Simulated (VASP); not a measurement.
```xyz
2
Lattice="0.0000 3.1920 3.3261 3.3058 0.0000 3.3261 3.3058 3.1920 0.0000" Properties=species:S:1:pos:R:3 pbc="T T T"
Na     0.0000     0.0000     0.0000
I      3.3978     3.1920     3.3261
```

Level of theory: PBE GGA, VASP's PBE PAW potentials (set 64) (plane waves; VASP). Settings: 400 eV cut-off, 6×6×6 Γ-centred mesh, Gaussian smearing of 0.050 eV, potentials Na_pv I.

Unless said otherwise, spin-orbit coupling is left out, though it shifts the bands of the heavy elements here.

**Question.** What does the run give for the energy per atom (σ→0), band gap (on the k-mesh) with the smallest direct gap where there is one?

**Answer.** 
```
Item                                          Value
-----------------------------------  --------------
band gap (on the k-mesh)                    3.54 eV
smallest direct gap (on the k-mesh)         3.54 eV
energy per atom (σ→0)                -2.690 eV/atom
```

Total energies compare only between runs with the same potentials, cut-off and functional.

The compound is NaI in the rock salt structure. The cell was not relaxed at this level, atoms are displaced from their ideal sites.
